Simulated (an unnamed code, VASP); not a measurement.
**GeF2 in two plane-wave programs**

One calculation is typed for both programs; each brings its own data sets. How far apart do they land? The cell is taken from a series of runs on this material, whose earlier steps may have relaxed, scaled, displaced or heated it; both programs get it as it stands.

Method: plane waves, with VASP 6.6.1 beside it; PBE, in the unnamed code.

## Step 1: Set-up

The cell holds 3 atoms: 1 Ge and 2 F. Cell: a = 3.521 Å, b = 3.575 Å, c = 27.600 Å, α = 90.0°, β = 90.0°, γ = 119.5°. Vacuum lies along c.

## Step 2: unnamed code: zone-centre phonons, PBE, pair 1

The unnamed code runs on its PAW soft_1 files.

Second derivatives magnify differences that forces hide, and they need a tight electronic threshold.

Input file input.yaml:

```yaml
crystal:
  lattice:
    - [3.5213176752, 0.0, 0.0]
    - [-1.7606588376, 3.1117862873, 0.0]
    - [0.0, 0.0, 27.6]
  atoms:
    - { symbol: Ge, position: [0.0, 0.0, 0.3623188406] }
    - { symbol: F, position: [0.332578753, 0.6651575059, 0.3986235796] }
    - { symbol: F, position: [0.667421247, 0.3348424941, 0.3260141016] }
  periodic: [true, true, false]
kpoints:
  mp_grid: { grid: [9, 9, 1] }
hamiltonian:
  xc: pbe
  pseudopotentials: { kind: paw, paw: { folder: soft_1 } }
scf:
  occupations: { method: fixed }
output:
  eigenvalues: true
phonons:
  method: dfpt
```

Started as:

```
$ dft run input.yaml --threads 4 --pin off --max-ram 16384MiB --backend cpu --events-out ev --progress --plain --runs-dir out
```

Numbers of over 12 decimals in the logs are rounded to 6 here.

What it wrote:

```text
Warning: crystal.symmetry: narrowed to the stabiliser of the run's FFT grids — unitary ops 4 → 2. A phonons.method: dfpt run fills in the rows of the dynamical matrix that it does not solve by its symmetry operations, which is exact only for operations that map its FFT grids onto themselves: filled in by any other, the frequencies could depend on the order in which like atoms are typed, or, by more than the grids' own error, on where the crystal sits among the grids' points. Excluded: 2 operations. The run can therefore solve more perturbations, solve them on more k-points, or both, and cost more. [rest of the remark cut]
Engine: dft, aarch64-unknown-linux-gnu
Pseudopotentials: kind: paw
Pseudopotential: Ge, paw, valence charge 14, recommended cutoff 420 eV (normal), soft_1/Ge.paw
Pseudopotential: F, paw, valence charge 7, recommended cutoff 420 eV (normal), soft_1/F.paw
Functional definition: PBE
  parameter kappa = 0.804
  parameter beta = 0.066725
  exchange = pbe_x(kappa = kappa, mu = beta*pi^2/3)
  correlation = pbe_c(beta = beta)
Crystal: 3 atoms, lattice volume = 302.429 Å³
Basis set: ecut = 420 eV, 5819 PW (Γ), exchange–correlation on 48×48×384 points (8 copies of the dense FFT grid, shifted against one another)
Bands: 18, of which v1, the nominal top of the filled ones, is band 14 counted from 1 (13 counted from 0)
Symmetry: 4 space group operations
k-points: 25 of 81 (irreducible under 2 space group operations, time reversal used)
Non-local potential: Ge, projectors of the file, l = 0: 2, l = 1: 2, l = 2: 3, l = 3: 1
Non-local potential: F, projectors of the file, l = 0: 2, l = 1: 2, l = 2: 1
PAW form: soft (Blöchl's): semilocal exchange-correlation on the pseudo side does not see the compensation charge
PAW one-centre angular grid: Ge, 590 points (default); XC on 64 Gauss nodes
PAW one-centre angular grid: F, 110 points (default); XC on 64 Gauss nodes
Initial density: superposition of atomic densities (neutral atoms: chi_scale 0, normalization atom)
Initial wavefunctions: pseudopotential atomic-orbital guess
Functional: x = pbe(κ = 0.804, μ = 0.219515), c = pbe(β = 0.066725)
SCF iter   1: F=—  HF=-5913.442765 eV  |F-HF|=—  |Δ(HF+E_count)|=         —  Δρ=4.41e-2  dr2=5.87e0  ethr=3.10e-3  ⟨swp⟩=4.8  Hψ=1925  notcnv=0  defer=47
preconditioner: auto → none  [insulator: Δε(μ)=3.768 eV  Ē_g=20.198 eV  n_scr=16 (ndim 8)  ℏωp=11.3 eV  f_vac=0.816  ε∞_Penn≈1.3]
SCF iter   2: F=—  HF=-5912.316008 eV  |F-HF|=—  |Δ(HF+E_count)|=    1.13e0  Δρ=3.83e-2  dr2=2.31e0  ethr=3.10e-3  ⟨swp⟩=4.0  Hψ=1200  notcnv=0  defer=47
SCF iter   3: F=—  HF=-5911.737315 eV  |F-HF|=—  |Δ(HF+E_count)|=   5.79e-1  Δρ=5.74e-3  dr2=9.35e-2  ethr=3.10e-3  ⟨swp⟩=2.8  Hψ=1012  notcnv=0  defer=45
SCF iter   4: F=—  HF=-5911.726755 eV  |F-HF|=—  |Δ(HF+E_count)|=   1.06e-2  Δρ=3.16e-3  dr2=2.55e-2  ethr=3.34e-4  ⟨swp⟩=4.2  Hψ=1097  notcnv=0  defer=50
SCF iter   5: F=—  HF=-5911.720113 eV  |F-HF|=—  |Δ(HF+E_count)|=   6.64e-3  Δρ=6.72e-4  dr2=9.82e-4  ethr=9.12e-5  ⟨swp⟩=2.2  Hψ=663  notcnv=0  defer=50
SCF iter   6: F=—  HF=-5911.719987 eV  |F-HF|=—  |Δ(HF+E_count)|=   1.26e-4  Δρ=2.53e-4  dr2=1.62e-4  ethr=3.51e-6  ⟨swp⟩=3.0  Hψ=844  notcnv=0  defer=50
SCF iter   7: F=—  HF=-5911.719950 eV  |F-HF|=—  |Δ(HF+E_count)|=   3.67e-5  Δρ=7.71e-5  dr2=1.71e-5  ethr=5.79e-7  ⟨swp⟩=2.7  Hψ=725  notcnv=0  defer=48
SCF iter   8: F=—  HF=-5911.719948 eV  |F-HF|=—  |Δ(HF+E_count)|=   2.41e-6  Δρ=9.67e-6  dr2=2.57e-7  ethr=6.10e-8  ⟨swp⟩=2.3  Hψ=688  notcnv=0  defer=48
SCF iter   9: F=—  HF=-5911.720001 eV  |F-HF|=—  |Δ(HF+E_count)|=   5.37e-5  Δρ=1.61e-6  dr2=4.23e-9  ethr=9.19e-10  ⟨swp⟩=2.4  Hψ=842  notcnv=0  defer=45
SCF iter  10: F=—  HF=-5911.720001 eV  |F-HF|=—  |Δ(HF+E_count)|=  2.34e-10  Δρ=2.92e-7  dr2=1.80e-10  ethr=1.51e-11  ⟨swp⟩=2.8  Hψ=893  notcnv=0  defer=45
SCF iter  11: F=-5911.720001 eV  HF=-5911.720001 eV  |F-HF|=2.73e-12  |Δ(HF+E_count)|=  4.31e-10  Δρ=2.75e-8  dr2=1.13e-12  ethr=1.00e-12  ⟨swp⟩=16.0  Hψ=3652  notcnv=0
SCF 1 converged in 11 iterations: F = -5911.720001 eV  dr2 = 1.13e-12
  greatest PAW one-centre occupation: 0.999 electrons in one spin orbital (limit 2), on the Ge atom at site 0 (counted from 0), in its partial waves of l = 2
DFPT response loops at Γ: preconditioner auto → none (the input reference at scf.mixing.eps_inf says where Resta's filter doesn't serve); β = 0.50; Broyden in place of MSR1
SCF converged after 11 iterations
Free energy (F): -5911.720001 eV
Harris-Foulkes:  -5911.720001 eV  (|F-HF|=2.73e-12)
Internal energy: -5911.720001 eV  (E = F + TS)
E sigma→0 (E₀):  -5911.720001 eV
Fermi energy:    -6.889000 eV
--- Per-component energies (eV) ---
  E_band       = -569.773985
  E_kinetic    = 483.005285
  E_local      = -41785.599564  (includes V_loc(G=0)·N_el)
  E_nonlocal   = 382.812878
  E_hartree    = 20513.890715
  E_xc         = -225.823412
  E_vxc        = -262.013116  (∫ρ·V_xc dr)
  E_paw        = -2411.002607  (= ΣΔE_a)
  E_vpaw       = -415.762330  (= ΣTr[D̂ρ^β])
  E_aug_tail   = 0.001422  (compensation charges beyond the density's cutoff)
  E_ewald      = 17130.995281
  E_smearing   = -0.000000  (= −TS)
  E_closure    = 0.000000  (closes the sum)
  Σ components = -5911.720001   (vs F -5911.720001, Δ=0.00e0)
--- Band table (eV; the first three rows and the last of 25) ---
  k-point 0: bands = [... 10 lower, -10.3083, -10.2740, -9.6820, -8.8222, -4.2167, -0.4953, -0.3895, -0.3539]
  k-point 1: bands = [... 10 lower, -10.2500, -10.1338, -9.6318, -8.5384, -3.9747, -0.9873 (-0.9873°), -0.2669, -0.0869]
  k-point 2: bands = [... 10 lower, -10.2583, -10.0347, -9.5975, -7.9742, -3.4062, -1.6057, -0.0572, 0.4500]
  k-point 24: bands = [... 10 lower, -10.4290, -9.8953, -9.6273, -7.2546, -2.3901, -1.9583, -0.1782, 1.8733]
  ° read free of the cell's end (the report's vacuum.weakly_bound_levels)
--- Phonons (Γ-DFPT): 9 representative perturbations + reference, on 25 of 81 k-points (Σ response iterations 37) ---
  ASR residual: 3.096e-5 → 0.000e0 eV/Å²; symmetrization residual: 5.034e-6 eV/Å²
  The last average, over the group as it would stand without the narrowing to the FFT grids, took up to 3.669e-6 eV/Å² of the zone centre's force constants
  ASR residual per site (eV/Å²): 2.57e-5 2.91e-5 3.10e-5
  Γ frequencies (cm⁻¹): -160.45 -155.57 0.00 0.00 0.00 208.50 215.51 261.72 293.94
  non-analytic LO–TO correction: not included (Born effective charges unavailable; polar crystals: no LO–TO splitting at Γ)
```

Wall time 32 s (4 threads of Arm Neoverse V1, shared host); peak memory 0.91 GiB.

[end of part 1 of 3]

[Lines on the potential files, build, host, timing and source positions are cut from VASP's logs without a mark.]

[Logs are printed without paths, hosts, clocks, repeated set-up lines and the standing remarks that a program may print on its own settings, such as how far it seeks lower states.]

[Hosts, paths, dates, database ids (printed as entryN), source tags and the programs' standing remarks are cut or masked in the printed files.]

[VASP runs that did not converge can be left out without a line of their own.]
